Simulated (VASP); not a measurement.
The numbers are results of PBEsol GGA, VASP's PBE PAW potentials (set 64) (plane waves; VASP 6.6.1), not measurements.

Input for VASP

### INCAR
```
ALGO  =  Normal
EDIFF  =  1E-8
ENCUT  =  400
GGA  =  PS
IBRION  =  8
ISMEAR  =  0
LASPH  =  .TRUE.
LCHARG  =  .FALSE.
LEPSILON  =  .TRUE.
LMAXMIX  =  4
LREAL  =  .FALSE.
LWAVE  =  .FALSE.
NELM  =  100
NSW  =  1
PREC  =  Accurate
SIGMA  =  0.01
SYSTEM  =  SnTe
```

### KPOINTS
```
Automatic mesh
0
Gamma
12 12 12
0 0 0
```

**POSCAR**
```
SnTe
1
    0.0000000000     3.1425403435     3.1425403435
    3.1425403435     0.0000000000     3.1425403435
    3.1425403435     3.1425403435     0.0000000000
Sn Te
1 1
Direct
  0.0000000000   0.0000000000   0.0000000000
  0.5000000000   0.5000000000   0.5000000000
```

POTCAR, in this order: Sn_d Te (PBE.64 set). Program: vasp_std.

Output of the run:

File OSZICAR:
```
...
RMM:   6    -0.783713968296E+01    0.25581E-06    0.41641E-06  3831   0.718E-03
RMM:   7    -0.783713967563E+01    0.73316E-08    0.58994E-05  3803   0.253E-03
RMM:   8    -0.783713975755E+01   -0.81913E-07   -0.54317E-05  3409   0.832E-04
RMM:   9    -0.783713981495E+01   -0.57399E-07    0.18358E-05  2513   0.277E-04
RMM:  10    -0.783713980091E+01    0.14040E-07   -0.31405E-06  1535   0.107E-04
RMM:  11    -0.783713979637E+01    0.45378E-08    0.11144E-08  1284   0.650E-05
 Linear response to external field, progress :
  Direction:   1
       N       E                     dE             d eps       ncg     rms          rms(c)
RMM:   1    -0.753429901895E+01   -0.75343E+01   -0.52286E+01  5997   0.935E+00
RMM:   2    -0.134234972535E+02   -0.58892E+01   -0.17128E-01  8305   0.225E+00    0.391E+00
RMM:   3    -0.133072190957E+02    0.11628E+00   -0.15161E-01  7134   0.262E+00    0.218E+00
RMM:   4    -0.135327837554E+02   -0.22556E+00   -0.21951E-01  8075   0.309E+00    0.540E-01
RMM:   5    -0.136039703961E+02   -0.71187E-01   -0.14477E-02  8557   0.884E-01    0.112E-01
RMM:   6    -0.136023464146E+02    0.16240E-02   -0.10305E-03  8793   0.205E-01    0.813E-02
RMM:   7    -0.136056801147E+02   -0.33337E-02   -0.18150E-04  8427   0.737E-02    0.219E-02
RMM:   8    -0.136063141592E+02   -0.63404E-03   -0.28903E-05  8282   0.387E-02    0.559E-03
RMM:   9    -0.136062281801E+02    0.85979E-04    0.57537E-05  9074   0.108E-02    0.196E-03
RMM:  10    -0.136062575845E+02   -0.29404E-04    0.35799E-05  9217   0.265E-03    0.103E-03
RMM:  11    -0.136062188606E+02    0.38724E-04    0.46264E-06  9061   0.841E-04    0.814E-05
RMM:  12    -0.136062315286E+02   -0.12668E-04   -0.21024E-06  8524   0.296E-04    0.197E-05
RMM:  13    -0.136062326369E+02   -0.11083E-05    0.49698E-07  5642   0.955E-05    0.209E-05
RMM:  14    -0.136062320492E+02    0.58776E-06    0.71720E-07  2110   0.513E-05    0.470E-06
 Linear response to external field, progress :
  Direction:   2
       N       E                     dE             d eps       ncg     rms          rms(c)
RMM:   1    -0.752873960205E+01   -0.75287E+01   -0.52230E+01  6012   0.935E+00
RMM:   2    -0.134233864488E+02   -0.58946E+01   -0.17219E-01  8308   0.226E+00    0.391E+00
RMM:   3    -0.133071758210E+02    0.11621E+00   -0.15169E-01  7134   0.262E+00    0.218E+00
RMM:   4    -0.135327570331E+02   -0.22558E+00   -0.21978E-01  8078   0.309E+00    0.540E-01
RMM:   5    -0.136039000904E+02   -0.71143E-01   -0.14476E-02  8561   0.885E-01    0.111E-01
RMM:   6    -0.136023044200E+02    0.15957E-02   -0.10207E-03  8795   0.205E-01    0.809E-02
RMM:   7    -0.136056402716E+02   -0.33359E-02   -0.10997E-04  8456   0.735E-02    0.218E-02
RMM:   8    -0.136062713386E+02   -0.63107E-03    0.13819E-05  8283   0.385E-02    0.553E-03
RMM:   9    -0.136061824900E+02    0.88849E-04    0.15404E-04  9064   0.108E-02    0.191E-03
RMM:  10    -0.136062125355E+02   -0.30045E-04   -0.78420E-06  9219   0.261E-03    0.101E-03
RMM:  11    -0.136061736951E+02    0.38840E-04    0.16813E-08  9077   0.826E-04    0.816E-05
RMM:  12    -0.136061867673E+02   -0.13072E-04   -0.18512E-06  8549   0.291E-04    0.165E-05
RMM:  13    -0.136061881066E+02   -0.13393E-05   -0.63074E-07  5628   0.945E-05    0.184E-05
RMM:  14    -0.136061874063E+02    0.70031E-06   -0.38718E-07  2126   0.508E-05    0.421E-06
 Linear response to external field, progress :
  Direction:   3
       N       E                     dE             d eps       ncg     rms          rms(c)
RMM:   1    -0.752874048291E+01   -0.75287E+01   -0.52230E+01  6012   0.935E+00
RMM:   2    -0.134233856398E+02   -0.58946E+01   -0.17226E-01  8303   0.226E+00    0.391E+00
RMM:   3    -0.133071745954E+02    0.11621E+00   -0.15178E-01  7134   0.262E+00    0.218E+00
RMM:   4    -0.135327729079E+02   -0.22560E+00   -0.21992E-01  8076   0.309E+00    0.540E-01
RMM:   5    -0.136039109054E+02   -0.71138E-01   -0.14482E-02  8563   0.885E-01    0.111E-01
RMM:   6    -0.136023117108E+02    0.15992E-02   -0.10086E-03  8796   0.205E-01    0.809E-02
RMM:   7    -0.136056372219E+02   -0.33255E-02    0.28402E-05  8457   0.735E-02    0.218E-02
RMM:   8    -0.136062714202E+02   -0.63420E-03   -0.30167E-04  8286   0.386E-02    0.551E-03
RMM:   9    -0.136061825381E+02    0.88882E-04   -0.15505E-04  9076   0.108E-02    0.191E-03
RMM:  10    -0.136062124625E+02   -0.29924E-04   -0.27931E-05  9221   0.260E-03    0.101E-03
RMM:  11    -0.136061735528E+02    0.38910E-04   -0.24026E-05  9060   0.823E-04    0.819E-05
RMM:  12    -0.136061867235E+02   -0.13171E-04   -0.57768E-06  8531   0.289E-04    0.161E-05
RMM:  13    -0.136061880031E+02   -0.12796E-05   -0.52324E-06  5700   0.942E-05    0.196E-05
RMM:  14    -0.136061872762E+02    0.72688E-06   -0.81478E-07  2062   0.498E-05    0.416E-06
 Linear response DOF=           2
 Linear response progress:
  Degree of freedom:   1/  2
       N       E                     dE             d eps       ncg     rms          rms(c)
RMM:   1    -0.215195901378E+00   -0.21520E+00    0.29824E-01  5652   0.118E+01
RMM:   2    -0.220437125396E+00   -0.52412E-02   -0.12892E-02  7952   0.995E-01    0.813E-02
RMM:   3    -0.220266955320E+00    0.17017E-03   -0.92777E-04  8660   0.279E-01    0.428E-02
RMM:   4    -0.219983499847E+00    0.28346E-03   -0.84059E-05  8538   0.825E-02    0.923E-03
RMM:   5    -0.219967248649E+00    0.16251E-04   -0.77722E-06  8745   0.262E-02    0.367E-03
RMM:   6    -0.219973850009E+00   -0.66014E-05   -0.12776E-06  8654   0.872E-03    0.123E-03
RMM:   7    -0.219973856086E+00   -0.60771E-08   -0.34725E-07  8881   0.350E-03    0.727E-04
RMM:   8    -0.219971926687E+00    0.19294E-05    0.30280E-07  8673   0.150E-03    0.319E-04
RMM:   9    -0.219971635258E+00    0.29143E-06    0.37076E-07  9148   0.715E-04    0.128E-04
RMM:  10    -0.219971067215E+00    0.56804E-06    0.47823E-07  8883   0.380E-04    0.546E-05
RMM:  11    -0.219970918898E+00    0.14832E-06    0.33542E-07  9469   0.180E-04    0.392E-05
RMM:  12    -0.219970917199E+00    0.16990E-08    0.17553E-07  9316   0.924E-05    0.457E-05
RMM:  13    -0.219970913610E+00    0.35890E-08    0.83662E-08  9023   0.461E-05    0.513E-05
 Linear response progress:
  Degree of freedom:   2/  2
       N       E                     dE             d eps       ncg     rms          rms(c)
RMM:   1    -0.468331904154E-01   -0.46833E-01    0.66998E-02  9340   0.985E-01
RMM:   2    -0.473428373723E-01   -0.50965E-03   -0.20183E-03  8427   0.247E-01    0.623E-02
RMM:   3    -0.475212560402E-01   -0.17842E-03   -0.16995E-04  8422   0.709E-02    0.482E-02
RMM:   4    -0.477805303244E-01   -0.25927E-03   -0.25695E-05  8228   0.355E-02    0.618E-03
RMM:   5    -0.477944807218E-01   -0.13950E-04   -0.11464E-06  8495   0.852E-03    0.315E-03
RMM:   6    -0.477915463924E-01    0.29343E-05   -0.10150E-07  8230   0.242E-03    0.701E-04
RMM:   7    -0.477912272362E-01    0.31916E-06   -0.49663E-08  8536   0.557E-04    0.158E-04
RMM:   8    -0.477911127525E-01    0.11448E-06   -0.35388E-07  8154   0.188E-04    0.273E-05
RMM:   9    -0.477909875038E-01    0.12525E-06    0.29570E-07  8836   0.634E-05    0.209E-05
RMM:  10    -0.477910615713E-01   -0.74067E-07    0.14455E-07  8954   0.196E-05    0.462E-06
RMM:  11    -0.477910456140E-01    0.15957E-07    0.67352E-08  8317   0.867E-06    0.512E-07
RMM:  12    -0.477910481610E-01   -0.25470E-08   -0.12895E-08  6198   0.308E-06    0.242E-07
 Linear response finished
```

**OUTCAR**
```
------------------------ aborting loop because EDIFF is reached ----------------------------------------

 HEAD OF MICROSCOPIC STATIC DIELECTRIC TENSOR (INDEPENDENT PARTICLE, excluding Hartree and local field effects)
 ------------------------------------------------------
          79.429726     0.000000    -0.000000
           0.000000    79.429726     0.000000
          -0.000000     0.000000    79.429726
 ------------------------------------------------------

 MACROSCOPIC STATIC DIELECTRIC TENSOR (including local field effects in DFT)
 ------------------------------------------------------
          77.816885    -0.000000     0.000000
           0.000000    77.816885    -0.000000
          -0.000000     0.000000    77.816885
 ------------------------------------------------------

 PIEZOELECTRIC TENSOR (including local field effects)  for field in x, y, z        (e  Angst)
          XX          YY          ZZ          XY          YZ          ZX
  --------------------------------------------------------------------------------
  x     0.00000     0.00000     0.00000     0.00000     0.00000     0.00000
  y     0.00000     0.00000     0.00000     0.00000     0.00000     0.00000
  z     0.00000     0.00000     0.00000     0.00000     0.00000     0.00000

 PIEZOELECTRIC TENSOR (including local field effects)  for field in x, y, z        (C/m^2)
          XX          YY          ZZ          XY          YZ          ZX
  --------------------------------------------------------------------------------
  x     0.00000     0.00000     0.00000     0.00000     0.00000     0.00000
  y     0.00000     0.00000     0.00000     0.00000     0.00000     0.00000
  z     0.00000     0.00000     0.00000     0.00000     0.00000     0.00000

 BORN EFFECTIVE CHARGES (including local field effects) (in |e|, cummulative output)
 ---------------------------------------------------------------------------------
 ion    1
    1     8.22998     0.00000     0.00000
    2     0.00000     8.22998     0.00000
    3     0.00000     0.00000     8.22998
 ion    2
    1    -8.22998     0.00000     0.00000
    2     0.00000    -8.22998     0.00000
    3     0.00000     0.00000    -8.22998

   1 f  =    0.926431 THz     5.820936 2PiTHz   30.902401 cm-1     3.831408 meV
             X         Y         Z           dx          dy          dz
      0.000000  0.000000  0.000000    -0.330223   -0.618879   -0.000000
      3.142540  3.142540  3.142540     0.335510    0.628788    0.000000

   2 f  =    0.926431 THz     5.820936 2PiTHz   30.902401 cm-1     3.831408 meV
             X         Y         Z           dx          dy          dz
      0.000000  0.000000  0.000000     0.000000    0.000000   -0.701469
      3.142540  3.142540  3.142540     0.000000   -0.000000    0.712700

   3 f  =    0.926431 THz     5.820936 2PiTHz   30.902401 cm-1     3.831408 meV
             X         Y         Z           dx          dy          dz
      0.000000  0.000000  0.000000    -0.618879    0.330223   -0.000000
      3.142540  3.142540  3.142540     0.628788   -0.335510    0.000000

   4 f/i=    0.024085 THz     0.151331 2PiTHz    0.803391 cm-1     0.099608 meV
             X         Y         Z           dx          dy          dz
      0.000000  0.000000  0.000000    -0.320485    0.627295    0.108315
      3.142540  3.142540  3.142540    -0.315435    0.617409    0.106608

   5 f/i=    0.024085 THz     0.151331 2PiTHz    0.803391 cm-1     0.099608 meV
             X         Y         Z           dx          dy          dz
      0.000000  0.000000  0.000000     0.033181   -0.104642    0.704195
      3.142540  3.142540  3.142540     0.032658   -0.102993    0.693098

   6 f/i=    0.024085 THz     0.151331 2PiTHz    0.803391 cm-1     0.099608 meV
             X         Y         Z           dx          dy          dz
      0.000000  0.000000  0.000000     0.635712    0.321703    0.017850
      3.142540  3.142540  3.142540     0.625694    0.316634    0.017569

 MACROSCOPIC STATIC DIELECTRIC TENSOR IONIC CONTRIBUTION
 ------------------------------------------------------
         912.017687     0.000000     0.000000
           0.000000   912.017687     0.000000
           0.000000     0.000000   912.017687
 ------------------------------------------------------

 ELASTIC MODULI CONTR FROM IONIC RELAXATION (kBar)
 Direction    XX          YY          ZZ          XY          YZ          ZX
 --------------------------------------------------------------------------------
 XX           0.0000      0.0000      0.0000      0.0000      0.0000      0.0000
 YY           0.0000      0.0000      0.0000      0.0000      0.0000      0.0000
 ZZ           0.0000      0.0000      0.0000      0.0000      0.0000      0.0000
 XY           0.0000      0.0000      0.0000      0.0000      0.0000      0.0000
 YZ           0.0000      0.0000      0.0000      0.0000      0.0000      0.0000
 ZX           0.0000      0.0000      0.0000      0.0000      0.0000      0.0000
 --------------------------------------------------------------------------------

 PIEZOELECTRIC TENSOR IONIC CONTR  for field in x, y, z        (C/m^2)
          XX          YY          ZZ          XY          YZ          ZX
  --------------------------------------------------------------------------------
  x     0.00000     0.00000     0.00000     0.00000     0.00000     0.00000
  y     0.00000     0.00000     0.00000     0.00000     0.00000     0.00000
  z     0.00000     0.00000     0.00000     0.00000     0.00000     0.00000
```
(Selected blocks of OUTCAR.)

The dielectric response may not be converged in the k-mesh; for small gaps it tends to come out too large.

The compound is SnTe in the rock salt structure, which distorts at low temperature. It was relaxed first.
